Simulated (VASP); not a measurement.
A run of VASP 6.6.1 is set up as follows.

INCAR

```
SYSTEM = TeMoS
  PREC = Accurate
  ENCUT = 520
  EDIFF = 1E-6
  ISMEAR = 0
  SIGMA = 0.02
  LREAL = .FALSE.
  LASPH = .TRUE.
  NELM = 100
  ALGO = Normal
  ISIF = 2
  LWAVE = .FALSE.
  LCHARG = .FALSE.
  LDIPOL = .TRUE.
  IDIPOL = 3
  DIPOL = 0.5 0.5 0.500
  GGA = PE
  IVDW = 12
  NBANDS = 20
```

The input KPOINTS:

```
regular mesh
0
G
  12 12 1
  0 0 0
```

File POSCAR:

```
TeMoS
1.0
    3.2766208491      0.0000000000      0.0000000000
   -1.6383104245      2.8376368939      0.0000000000
    0.0000000000      0.0000000000     32.0000000000
Mo S Te
1 1 1
Direct
    0.0000000000      0.0000000000      0.5056414139
    0.3333333333      0.6666666667      0.5519377130
    0.6666666667      0.3333333333      0.4424208731
```

Potentials or basis: VASP PAW PBE potentials, release 64 (Mo_sv, S, Te).

The run is started by

```sh
$ cat potpaw_PBE.64/Mo_sv/POTCAR potpaw_PBE.64/S/POTCAR potpaw_PBE.64/Te/POTCAR > POTCAR
$ mpirun -np 1 vasp_std > vasp.out
```

(1) Estimate the band gap on the k mesh.

(2) What does it give for the largest force?

## Answers

(1) 0.34 eV, indirect (least direct gap 0.56 eV).

(2) 0.043 eV/Å.

Caveat: spin-orbit coupling is left out, which moves the levels of the heavy elements.

Cost: the PBE+D3(BJ) single point behind this (3 atoms in its input) took 2.8 min (wall time) on one MPI rank of Intel Xeon Platinum 8488C (Sapphire Rapids). The host was shared with other jobs.
